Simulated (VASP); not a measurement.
Output of a VASP run:

OSZICAR:
```
...
DAV:   5     0.159500868450E+01    0.31529E-04   -0.18014E-04   631   0.135E-01    0.411E-02
DAV:   6     0.159500822624E+01   -0.45825E-06   -0.18712E-05   671   0.489E-02    0.845E-03
DAV:   7     0.159500943724E+01    0.12110E-05   -0.20037E-06   441   0.138E-02    0.344E-03
DAV:   8     0.159500950519E+01    0.67948E-07   -0.33053E-07   298   0.596E-03
   3 F= 0.15950095E+01 E0= 0.15950095E+01  d E =-.215231E-01
       N       E                     dE             d eps       ncg     rms          rms(c)
DAV:   1     0.159490783715E+01   -0.10160E-03   -0.24988E-03   620   0.489E-01    0.728E-02
DAV:   2     0.159500023976E+01    0.92403E-04   -0.23836E-04   603   0.184E-01    0.259E-02
DAV:   3     0.159501387072E+01    0.13631E-04   -0.30993E-05   620   0.449E-02    0.211E-02
DAV:   4     0.159501726642E+01    0.33957E-05   -0.35831E-06   573   0.103E-02    0.669E-03
DAV:   5     0.159501788140E+01    0.61498E-06   -0.93494E-07   289   0.991E-03
   4 F= 0.15950179E+01 E0= 0.15950179E+01  d E =-.215147E-01
       N       E                     dE             d eps       ncg     rms          rms(c)
DAV:   1     0.159430257000E+01   -0.71470E-03   -0.16939E-02   582   0.121E+00    0.178E-01
DAV:   2     0.159483606810E+01    0.53350E-03   -0.14559E-03   592   0.449E-01    0.590E-02
DAV:   3     0.159491288529E+01    0.76817E-04   -0.17909E-04   628   0.107E-01    0.485E-02
DAV:   4     0.159492537053E+01    0.12485E-04   -0.28473E-05   623   0.306E-02    0.134E-02
DAV:   5     0.159492564446E+01    0.27393E-06   -0.45451E-06   634   0.222E-02
   5 F= 0.15949256E+01 E0= 0.15949256E+01  d E =-.922369E-04
       N       E                     dE             d eps       ncg     rms          rms(c)
DAV:   1     0.159425767549E+01   -0.66770E-03   -0.16949E-02   581   0.121E+00    0.178E-01
DAV:   2     0.159478765439E+01    0.52998E-03   -0.14388E-03   593   0.446E-01    0.580E-02
DAV:   3     0.159486428714E+01    0.76633E-04   -0.17997E-04   627   0.107E-01    0.476E-02
DAV:   4     0.159487638837E+01    0.12101E-04   -0.27833E-05   625   0.303E-02    0.135E-02
DAV:   5     0.159487665560E+01    0.26723E-06   -0.46033E-06   635   0.224E-02
   6 F= 0.15948767E+01 E0= 0.15948767E+01  d E =-.141226E-03
       N       E                     dE             d eps       ncg     rms          rms(c)
DAV:   1     0.159479232150E+01   -0.84067E-04   -0.36860E-03   578   0.388E-01    0.411E-02
DAV:   2     0.159480008182E+01    0.77603E-05   -0.13569E-04   616   0.942E-02    0.143E-02
DAV:   3     0.159480509324E+01    0.50114E-05   -0.67717E-06   684   0.214E-02    0.884E-03
DAV:   4     0.159480659371E+01    0.15005E-05   -0.32235E-06   516   0.134E-02    0.308E-03
DAV:   5     0.159480655414E+01   -0.39571E-07   -0.38352E-07   289   0.540E-03
   7 F= 0.15948066E+01 E0= 0.15948066E+01  d E =-.701015E-04
       N       E                     dE             d eps       ncg     rms          rms(c)
DAV:   1     0.159451735567E+01   -0.28924E-03   -0.33066E-02   578   0.116E+00    0.122E-01
DAV:   2     0.159458454917E+01    0.67193E-04   -0.12240E-03   615   0.284E-01    0.434E-02
DAV:   3     0.159462931410E+01    0.44765E-04   -0.60184E-05   685   0.639E-02    0.271E-02
DAV:   4     0.159464371999E+01    0.14406E-04   -0.29724E-05   643   0.404E-02    0.933E-03
DAV:   5     0.159464363270E+01   -0.87284E-07   -0.29375E-06   596   0.141E-02
   8 F= 0.15946436E+01 E0= 0.15946436E+01  d E =-.233023E-03
```

**OUTCAR**
```
------------------------ aborting loop because EDIFF is reached ----------------------------------------
  FORCE on cell =-STRESS in cart. coord.  units (eV):
  Direction    XX          YY          ZZ          XY          YZ          ZX
  --------------------------------------------------------------------------------------
  Total        0.0036937      0.0036937     -0.0228269      0.0000000      0.0000000      0.0000000
  in kB        0.0535307      0.0535307     -0.3308138      0.0000000      0.0000000      0.0000000
  external PRESSURE =      -0.0745841 kB  Pullay stress =       0.0000000 kB
  volume of cell :      110.55
      direct lattice vectors                 reciprocal lattice vectors
     2.147287454 -3.719211269 -0.000000000     0.232851917 -0.134437106 -0.000000000
     2.147287454  3.719211269 -0.000000000     0.232851917  0.134437106  0.000000000
     0.000000000 -0.000000000  6.921537697     0.000000000 -0.000000000  0.144476566
  FREE ENERGIE OF THE ION-ELECTRON SYSTEM (eV)
  ---------------------------------------------------
  free  energy   TOTEN  =         1.5946436327 eV

  energy  without entropy=        1.5946436327  energy(sigma->0) =        1.59464363

 reached required accuracy - stopping structural energy minimisation
```
(Selected blocks of OUTCAR.)

File POSCAR:
```
CdI2
1
    2.1209303234    -3.6735593678     0.0000000000
    2.1209303234     3.6735593678    -0.0000000000
    0.0000000000     0.0000000000     6.8580349715
Cd I
1 2
Direct
  0.0000000000   0.0000000000   0.0000000000
  0.3333330000   0.6666670000   0.2485824718
  0.6666670000   0.3333330000   0.7514175282
```

**Question.** Write an INCAR and KPOINTS that could have produced this output.

**Answer.** Several could match; the one computed here: the input of the run itself, optB88-vdW, plane waves, VASP's PBE PAW potentials (set 64).

**KPOINTS**
```
Regular mesh
0
gamma
  6 6 3
```

**INCAR**
```
LMAXMIX  =  4
SYSTEM  =  CdI2
IBRION  =  2   # conjugate gradients
PARAM2  =  0.22
ALGO  =  Normal
LREAL  =  .FALSE.
LWAVE  =  .FALSE.
ISIF  =  3   # ions, shape and volume
GGA  =  BO
AGGAC  =  0.0
EDIFFG  =  -0.02   # ionic stop
LCHARG  =  .FALSE.
PARAM1  =  0.1833333333
LUSE_VDW  =  .TRUE.
EDIFF  =  1E-6   # SCF stop (eV)
NELM  =  100   # most electronic steps
ENCUT  =  520   # plane-wave cut-off (eV)
NSW  =  60
LASPH  =  .TRUE.   # aspherical one-centre terms
PREC  =  Accurate
SIGMA  =  0.05   # width (eV)
ISMEAR  =  0
```

POTCAR, in this order: Cd I (PBE.64 set). Program: vasp_std.

Energy and stress use the plane-wave basis of the starting cell.

The compound is CdI2 in the 1T layered structure. This run relaxes it. Symmetry was kept, so distortions that lower it aren't found. The start is the result of an earlier pass.
